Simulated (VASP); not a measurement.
These are LDA (Ceperley-Alder, Perdew-Zunger), VASP's LDA PAW potentials (set 64) (plane waves; VASP) values and carry that method's errors.

Input for VASP

### POSCAR
```
C
1
    2.4504383104     0.0000000000     0.0000000000
    0.0000000000     2.4504383104     0.0000000000
    0.0000000000     0.0000000000     3.5524090780
C
4
Direct
  0.0000000000   0.0000000000   0.0000000000
  0.5000000000   0.0000000000   0.2500000000
  0.5000000000   0.5000000000   0.5000000000
  0.0000000000   0.5000000000   0.7500000000
```

KPOINTS:
```
Automatic mesh
0
Gamma
9 9 6
0 0 0
```

### INCAR
```
! general
SYSTEM              = C
PREC                = Accurate
ENCUT               = 620
LREAL               = .FALSE.
LASPH               = .TRUE.

! electronic loop
EDIFF               = 1E-6
NELM                = 100
ALGO                = Normal

! smearing
ISMEAR              = 0
SIGMA               = 0.05

! ions
IBRION              = 2
NSW                 = 30
ISIF                = 3
EDIFFG              = -0.01

! output
LWAVE               = .FALSE.
LCHARG              = .FALSE.

! other
LATTICE_CONSTRAINTS = .FALSE. .FALSE. .TRUE.
```

POTCAR, in this order: C (LDA.64 set). Program: vasp_std.

Output

**OSZICAR**
```
       N       E                     dE             d eps       ncg     rms          rms(c)
DAV:   1     0.347464439274E+02    0.34746E+02   -0.99411E+03  1440   0.152E+03
DAV:   2    -0.396921060550E+02   -0.74439E+02   -0.68308E+02  2096   0.233E+02
DAV:   3    -0.422998864594E+02   -0.26078E+01   -0.25921E+01  1872   0.408E+01
DAV:   4    -0.423210410410E+02   -0.21155E-01   -0.21138E-01  1736   0.434E+00
DAV:   5    -0.423213656630E+02   -0.32462E-03   -0.32448E-03  1836   0.487E-01    0.867E+00
DAV:   6    -0.409239814409E+02    0.13974E+01   -0.97264E-01  1560   0.789E+00    0.504E+00
DAV:   7    -0.404401179606E+02    0.48386E+00   -0.10922E+00  1632   0.847E+00    0.113E+00
DAV:   8    -0.404395434859E+02    0.57447E-03   -0.19177E-02  1744   0.123E+00    0.488E-02
DAV:   9    -0.404395220707E+02    0.21415E-04   -0.22255E-04  1676   0.137E-01    0.244E-02
DAV:  10    -0.404395263301E+02   -0.42594E-05   -0.71653E-06  1776   0.235E-02    0.376E-03
DAV:  11    -0.404395260180E+02    0.31212E-06   -0.77065E-07  1216   0.767E-03
   1 F= -.40439526E+02 E0= -.40439526E+02  d E =-.404395E+02
```

### OUTCAR
```
------------------------ aborting loop because EDIFF is reached ----------------------------------------
  FORCE on cell =-STRESS in cart. coord.  units (eV):
  Direction    XX          YY          ZZ          XY          YZ          ZX
  --------------------------------------------------------------------------------------
  Total        3.3407969      3.3407969     -0.0037356      0.0000000      0.0000000      0.0000000
  in kB      250.9285868    250.9285868     -0.2805833      0.0000000      0.0000000      0.0000000
  external PRESSURE =     167.1921968 kB  Pullay stress =       0.0000000 kB
  volume of cell :       21.33
      direct lattice vectors                 reciprocal lattice vectors
     2.450438310  0.000000000  0.000000000     0.408090257  0.000000000  0.000000000
     0.000000000  2.450438310  0.000000000     0.000000000  0.408090257  0.000000000
     0.000000000  0.000000000  3.552409078     0.000000000  0.000000000  0.281499112
 POSITION                                       TOTAL-FORCE (eV/Angst)
 -----------------------------------------------------------------------------------
      0.00000      0.00000      0.00000        -0.000000      0.000000     -0.000000
      1.22522      0.00000      0.88810         0.000000     -0.000000      0.000000
      1.22522      1.22522      1.77620        -0.000000      0.000000      0.000000
      0.00000      1.22522      2.66431         0.000000     -0.000000      0.000000
 -----------------------------------------------------------------------------------
    total drift:                                0.000000      0.000000      0.000000
  FREE ENERGIE OF THE ION-ELECTRON SYSTEM (eV)
  ---------------------------------------------------
  free  energy   TOTEN  =       -40.4395260180 eV

  energy  without entropy=      -40.4395260180  energy(sigma->0) =      -40.43952602

 reached required accuracy - stopping structural energy minimisation
```
(Selected blocks of OUTCAR.)

The compound is C in the diamond structure. This cell is a film held at an in-plane strain of -2 % and -2 %.
